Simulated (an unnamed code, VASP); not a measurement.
# LiBr in two plane-wave programs, part 3 of 3

Wanted: the spread between two codes on one cell, functional and k mesh. The cell is taken from a series of runs on this material, whose earlier steps may have relaxed, scaled, displaced or heated it; both programs get it as it stands.

VASP 6.6.1 and the unnamed code.

So far: Set-up; the unnamed code: zone-centre phonons, PBEsol; VASP: zone-centre phonons, PBEsol.

## (3) VASP: zone-centre phonons, PBEsol (continued)

Level of this step: PBEsol; plane waves and PAW (Br, Li_sv) (VASP).

Numbers of over 12 decimals in the logs are rounded to 6 here.

From OUTCAR (step 3):

```text
ion  position               nearest neighbor table
   1  0.500  0.500  0.218-   4 2.58   3 2.65   3 2.65   3 2.65   3 2.65
   2  0.000  0.000  0.319-   3 2.58   4 2.65   4 2.65   4 2.65   4 2.65
   3  0.000  0.000  0.231-   2 2.58   1 2.65   1 2.65   1 2.65   1 2.65
   4  0.500  0.500  0.307-   1 2.58   2 2.65   2 2.65   2 2.65   2 2.65

  LATTYP: Found a simple tetragonal cell.
 ALAT       =     3.7129833258
 C/A-ratio  =     7.8912355454

 Subroutine GETGRP returns: Found 16 space group operations
 (whereof  8 operations were pure point group operations)

The static configuration has the point symmetry C_4v.
 The point group associated with its full space group is D_4h.

 Found     15 irreducible k-points:

   k-points           NKPTS =     15   k-points in BZ     NKDIM =     15   number of bands    NBANDS=     16

   dimension x,y,z NGX =    36 NGY =   36 NGZ =  270
   dimension x,y,z NGXF=    72 NGYF=   72 NGZF=  540

   ENCUT  =  750.0 eV  55.12 Ry    7.42 a.u.   8.29  8.29 65.43*2*pi/ulx,y,z

   NELECT =      20.0000    total number of electrons

 k-points in reciprocal lattice and weights: Automatic mesh
   0.00000000  0.00000000  0.00000000       0.016
   0.12500000  0.00000000  0.00000000       0.062
   0.25000000  0.00000000  0.00000000       0.062
   0.37500000  0.00000000  0.00000000       0.062
   0.50000000  0.00000000  0.00000000       0.031
   0.12500000  0.12500000  0.00000000       0.062
   0.25000000  0.12500000  0.00000000       0.125
   0.37500000  0.12500000  0.00000000       0.125
   0.50000000  0.12500000  0.00000000       0.062
[...]
0.50000000  0.37500000  0.00000000       0.062
   0.50000000  0.50000000  0.00000000       0.016

 average (electrostatic) potential at core
       1 -68.9261       2 -68.9261       3 -68.1596       4 -68.1596

  Total       -0.0163882     -0.0163882     -0.0170485      0.0000000      0.0000000      0.0000000
  in kB       -0.0650022     -0.0650022     -0.0676213      0.0000000      0.0000000      0.0000000
  external PRESSURE =      -0.0658752 kB  Pullay stress =       0.0000000 kB

  energy-cutoff  :      750.00
  volume of cell :      403.94
      direct lattice vectors                 reciprocal lattice vectors
     2.625475688  2.625475688  0.000000000     0.190441680  0.190441680  0.000000000
    -2.625475688  2.625475688  0.000000000    -0.190441680  0.190441680  0.000000000
     0.000000000  0.000000000 29.300026000     0.000000000  0.000000000  0.034129663

 POSITION                                       TOTAL-FORCE (eV/Angst)
 -----------------------------------------------------------------------------------
      0.00000      2.62548      6.40114         0.000000     -0.000000     -0.001789
      0.00000      0.00000      9.34886         0.000000      0.000000      0.001789
      0.00000      0.00000      6.76406        -0.000000     -0.000000     -0.000118
      0.00000      2.62548      8.98594        -0.000000      0.000000      0.000118
 -----------------------------------------------------------------------------------
    total drift:                               -0.000000      0.000000      0.000023

 Eigenvectors and eigenvalues of the dynamical matrix
 ----------------------------------------------------

   1 f  =    9.614245 THz    60.408085 2PiTHz  320.696702 cm-1    39.761306 meV
             X         Y         Z           dx          dy          dz
      0.000000  2.625476  6.401137    -0.000000    0.000000   -0.200501
      0.000000  0.000000  9.348863    -0.000000    0.000000   -0.200501
      0.000000  0.000000  6.764055    -0.000000    0.000000    0.678085
      0.000000  2.625476  8.985945     0.000000   -0.000000    0.678085

   2 f  =    7.466194 THz    46.911478 2PiTHz  249.045410 cm-1    30.877682 meV
             X         Y         Z           dx          dy          dz
      0.000000  2.625476  6.401137    -0.000000    0.000000   -0.062867
      0.000000  0.000000  9.348863     0.000000   -0.000000    0.062867
      0.000000  0.000000  6.764055     0.000000   -0.000000   -0.704307
      0.000000  2.625476  8.985945    -0.000000    0.000000    0.704307

   3 f  =    6.848745 THz    43.031937 2PiTHz  228.449559 cm-1    28.324123 meV
             X         Y         Z           dx          dy          dz
      0.000000  2.625476  6.401137    -0.126348   -0.072056    0.000000
      0.000000  0.000000  9.348863     0.126348    0.072056   -0.000000
      0.000000  0.000000  6.764055     0.601104    0.342808   -0.000000
      0.000000  2.625476  8.985945    -0.601104   -0.342808    0.000000

   4 f  =    6.848745 THz    43.031937 2PiTHz  228.449559 cm-1    28.324123 meV
             X         Y         Z           dx          dy          dz
      0.000000  2.625476  6.401137     0.072056   -0.126348    0.000000
      0.000000  0.000000  9.348863    -0.072056    0.126348    0.000000
      0.000000  0.000000  6.764055    -0.342808    0.601104   -0.000000
      0.000000  2.625476  8.985945     0.342808   -0.601104    0.000000

   5 f  =    6.298495 THz    39.574609 2PiTHz  210.095164 cm-1    26.048469 meV
             X         Y         Z           dx          dy          dz
      0.000000  2.625476  6.401137     0.163844    0.120859    0.000000
      0.000000  0.000000  9.348863     0.163844    0.120859   -0.000000
      0.000000  0.000000  6.764055    -0.544944   -0.401976   -0.000000
      0.000000  2.625476  8.985945    -0.544944   -0.401976    0.000000

   6 f  =    6.298495 THz    39.574609 2PiTHz  210.095164 cm-1    26.048469 meV
             X         Y         Z           dx          dy          dz
      0.000000  2.625476  6.401137     0.120859   -0.163844   -0.000000
      0.000000  0.000000  9.348863     0.120859   -0.163844   -0.000000
      0.000000  0.000000  6.764055    -0.401976    0.544944    0.000000
      0.000000  2.625476  8.985945    -0.401976    0.544944   -0.000000

   7 f  =    2.969521 THz    18.658052 2PiTHz   99.052565 cm-1    12.280947 meV
             X         Y         Z           dx          dy          dz
      0.000000  2.625476  6.401137    -0.000000    0.000000   -0.704307
      0.000000  0.000000  9.348863     0.000000    0.000000    0.704307
      0.000000  0.000000  6.764055    -0.000000    0.000000    0.062867
      0.000000  2.625476  8.985945    -0.000000    0.000000   -0.062867

   8 f  =    1.988712 THz    12.495445 2PiTHz   66.336288 cm-1     8.224648 meV
             X         Y         Z           dx          dy          dz
      0.000000  2.625476  6.401137     0.075598   -0.687844   -0.000000
      0.000000  0.000000  9.348863    -0.075598    0.687844    0.000000
      0.000000  0.000000  6.764055     0.015890   -0.144580    0.000000
      0.000000  2.625476  8.985945    -0.015890    0.144580   -0.000000

   9 f  =    1.988712 THz    12.495445 2PiTHz   66.336288 cm-1     8.224648 meV
             X         Y         Z           dx          dy          dz
      0.000000  2.625476  6.401137    -0.687844   -0.075598    0.000000
      0.000000  0.000000  9.348863     0.687844    0.075598   -0.000000
      0.000000  0.000000  6.764055    -0.144580   -0.015890    0.000000
      0.000000  2.625476  8.985945     0.144580    0.015890    0.000000

  10 f/i=    0.004474 THz     0.028110 2PiTHz    0.149230 cm-1     0.018502 meV
             X         Y         Z           dx          dy          dz
      0.000000  2.625476  6.401137    -0.000000    0.000000   -0.678085
      0.000000  0.000000  9.348863    -0.000000    0.000000   -0.678085
      0.000000  0.000000  6.764055    -0.000000    0.000000   -0.200501
      0.000000  2.625476  8.985945    -0.000000    0.000000   -0.200501

  11 f/i=    0.025844 THz     0.162383 2PiTHz    0.862065 cm-1     0.106882 meV
             X         Y         Z           dx          dy          dz
      0.000000  2.625476  6.401137     0.167261    0.656180   -0.000000
      0.000000  0.000000  9.348863     0.167261    0.656180   -0.000000
      0.000000  0.000000  6.764055     0.050289    0.197288   -0.000000
      0.000000  2.625476  8.985945     0.050289    0.197288   -0.000000

  12 f/i=    0.025844 THz     0.162383 2PiTHz    0.862065 cm-1     0.106882 meV
             X         Y         Z           dx          dy          dz
      0.000000  2.625476  6.401137    -0.656180    0.167261    0.000000
      0.000000  0.000000  9.348863    -0.656180    0.167261    0.000000
      0.000000  0.000000  6.764055    -0.197288    0.050289    0.000000
      0.000000  2.625476  8.985945    -0.197288    0.050289    0.000000

 ELASTIC MODULI CONTR FROM IONIC RELAXATION (kBar)
 Direction    XX          YY          ZZ          XY          YZ          ZX
 --------------------------------------------------------------------------------
 XX          -5.2446     -5.2446    -14.7025      0.0000     -0.0000     -0.0000
 YY          -5.2446     -5.2446    -14.7025      0.0000     -0.0000     -0.0000
 ZZ         -14.7025    -14.7025    -79.0006      0.0000      0.0000      0.0000
 XY           0.0000      0.0000      0.0000      0.0000      0.0000      0.0000
 YZ          -0.0000     -0.0000      0.0000      0.0000    -19.9715     -0.0000
 ZX          -0.0000     -0.0000      0.0000      0.0000     -0.0000    -17.6313
 --------------------------------------------------------------------------------
```

## (4) Comparison

Known differences besides the potentials themselves: fixed occupations in the unnamed code, narrow Gaussian smearing in VASP; the unnamed code cuts the interaction across the vacuum, VASP repeats the sheet without a dipole correction; VASP's run holds the zone centre alone; the cutoff is 420 eV in the unnamed code and 750 eV in VASP; the unnamed code makes its cores anew for this functional, VASP keeps those of its PBE data sets. Total energies have different zeros and are not compared.

Both answers:

```csv
quantity,unnamed code,VASP,difference
optical mode 1 to 2 (cm⁻¹),64.0,66.3,-3.55 %
optical mode 3 (cm⁻¹),98.8,99.1,-0.31 %
optical mode 4 to 5 (cm⁻¹),212.4,210.1,+1.10 %
optical mode 6 to 7 (cm⁻¹),224.4,228.4,-1.78 %
optical mode 8 (cm⁻¹),248.2,249.0,-0.33 %
optical mode 9 (cm⁻¹),326.0,320.7,+1.65 %
```

Modes are paired by rising frequency, not by their patterns, so a pair may set unlike modes beside each other; they are those without the splitting of longitudinal modes. Where the cell holds vacuum, a pressure given here is an average over it and none of the material.

## (5) What came out

| Quantity | Value |
| --- | --- |
| r.m.s. difference of the optical zone-centre modes, each program's sorted by frequency (zone-centre phonons, PBEsol) | 3.0 cm⁻¹ |
| difference in optical mode 1 to 2 (zone-centre phonons, PBEsol) | -3.6 % |

What this shows: The r.m.s. difference of the optical zone-centre modes, each program's sorted by frequency is 3.0 cm⁻¹ (zone-centre phonons, PBEsol). Among the rows given in per cent, the largest difference of the zone-centre phonons, PBEsol pair is in optical mode 1 to 2, -3.6 %. How closely two codes agree says nothing of how well the functional describes the real material.

What the underlying runs cost (DFPT phonons, PBEsol, LiBr, 4 atoms, k-mesh 8×8×1), on shared hosts:

| program | cutoff | q-mesh | hardware | wall time |
| --- | --- | --- | --- | --- |
| VASP | 750 eV | – | 2 MPI ranks of Intel Xeon 6975P-C (Granite Rapids) | not given |
| unnamed code | 420 eV | 4×4×1 | 4 threads of Arm Neoverse V1 | 5.6 min |

[Lines on the potential files, build, host, timing and source positions are cut from VASP's logs without a mark.]

[Logs are printed without paths, hosts, clocks, repeated set-up lines and the standing remarks that a program may print on its own settings, such as how far it seeks lower states.]

[Hosts, paths, dates, database ids (printed as entryN), source tags and the programs' standing remarks are cut or masked in the printed files.]

[VASP runs that did not converge can be left out without a line of their own.]
